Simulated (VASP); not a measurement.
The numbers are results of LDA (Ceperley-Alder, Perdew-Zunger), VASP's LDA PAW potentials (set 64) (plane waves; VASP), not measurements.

A VASP calculation is set up with these files.

INCAR:
```
IBRION = 2
SIGMA = 0.05   # width (eV)
EDIFF = 1E-6
ISMEAR = 0   # Gaussian
NSW = 30   # most ionic steps
LWAVE = .False.
ENCUT = 500   # plane-wave cut-off (eV)
LASPH = .True.
LCHARG = .False.
ALGO = Normal
LATTICE_CONSTRAINTS = .FALSE. .FALSE. .TRUE.
EDIFFG = -0.01
ISIF = 3   # ions, shape and volume
LREAL = .False.   # projection in real space or not
NELM = 100
SYSTEM = Si
PREC = Accurate
```

File KPOINTS:
```
Automatic mesh
0
Gamma
6 6 4
0 0 0
```

POSCAR:
```
Si
1
    3.8667950882     0.0000000000     0.0000000000
    0.0000000000     3.8667950882     0.0000000000
    0.0000000000     0.0000000000     5.3431335581
Si
4
Direct
  1.0000000000   0.0000000000   0.0000000000
  0.5000000000   1.0000000000   0.2500000000
  0.5000000000   0.5000000000   0.5000000000
  1.0000000000   0.5000000000   0.7500000000
```

POTCAR, in this order: Si (LDA.64 set). Program: vasp_std.

What VASP printed:

**OSZICAR**
```
       N       E                     dE             d eps       ncg     rms          rms(c)
DAV:   1     0.298509493593E+02    0.29851E+02   -0.58988E+03   720   0.103E+03
DAV:   2    -0.219667735042E+02   -0.51818E+02   -0.47634E+02  1004   0.143E+02
DAV:   3    -0.242971783819E+02   -0.23304E+01   -0.23031E+01   912   0.294E+01
DAV:   4    -0.243384855825E+02   -0.41307E-01   -0.41251E-01   872   0.492E+00
DAV:   5    -0.243395454506E+02   -0.10599E-02   -0.10594E-02   928   0.682E-01    0.711E+00
DAV:   6    -0.239764971034E+02    0.36305E+00   -0.18443E-01   800   0.234E+00    0.428E+00
DAV:   7    -0.238111066277E+02    0.16539E+00   -0.35591E-01   832   0.327E+00    0.306E-01
DAV:   8    -0.238114097269E+02   -0.30310E-03   -0.22293E-02   840   0.101E+00    0.861E-02
DAV:   9    -0.238113233478E+02    0.86379E-04   -0.79338E-04   880   0.180E-01    0.800E-02
DAV:  10    -0.238113490017E+02   -0.25654E-04   -0.60092E-05   844   0.545E-02    0.697E-02
DAV:  11    -0.238113494371E+02   -0.43539E-06   -0.27026E-06   740   0.122E-02
   1 F= -.23811349E+02 E0= -.23811349E+02  d E =-.238113E+02
```

### OUTCAR
```
------------------------ aborting loop because EDIFF is reached ----------------------------------------
  FORCE on cell =-STRESS in cart. coord.  units (eV):
  Direction    XX          YY          ZZ          XY          YZ          ZX
  --------------------------------------------------------------------------------------
  Total       -0.9207434     -0.9207434      0.0151717      0.0000000      0.0000000      0.0000000
  in kB      -18.4650648    -18.4650648      0.3042604      0.0000000      0.0000000      0.0000000
  external PRESSURE =     -12.2086231 kB  Pullay stress =       0.0000000 kB
  volume of cell :       79.89
      direct lattice vectors                 reciprocal lattice vectors
     3.866795088  0.000000000  0.000000000     0.258612101  0.000000000  0.000000000
     0.000000000  3.866795088  0.000000000     0.000000000  0.258612101  0.000000000
     0.000000000  0.000000000  5.343133558     0.000000000  0.000000000  0.187156093
 POSITION                                       TOTAL-FORCE (eV/Angst)
 -----------------------------------------------------------------------------------
      0.00000      0.00000      0.00000         0.000000     -0.000000     -0.000000
      1.93340      0.00000      1.33578         0.000000     -0.000000      0.000000
      1.93340      1.93340      2.67157        -0.000000      0.000000      0.000000
      0.00000      1.93340      4.00735        -0.000000      0.000000      0.000000
 -----------------------------------------------------------------------------------
    total drift:                               -0.000000      0.000000      0.000000
  FREE ENERGIE OF THE ION-ELECTRON SYSTEM (eV)
  ---------------------------------------------------
  free  energy   TOTEN  =       -23.8113494371 eV

  energy  without entropy=      -23.8113489480  energy(sigma->0) =      -23.81134919

 reached required accuracy - stopping structural energy minimisation
```
(Selected blocks of OUTCAR.)

The compound is Si in the diamond structure. This cell is a film held at an in-plane strain of +1 % and +1 %.
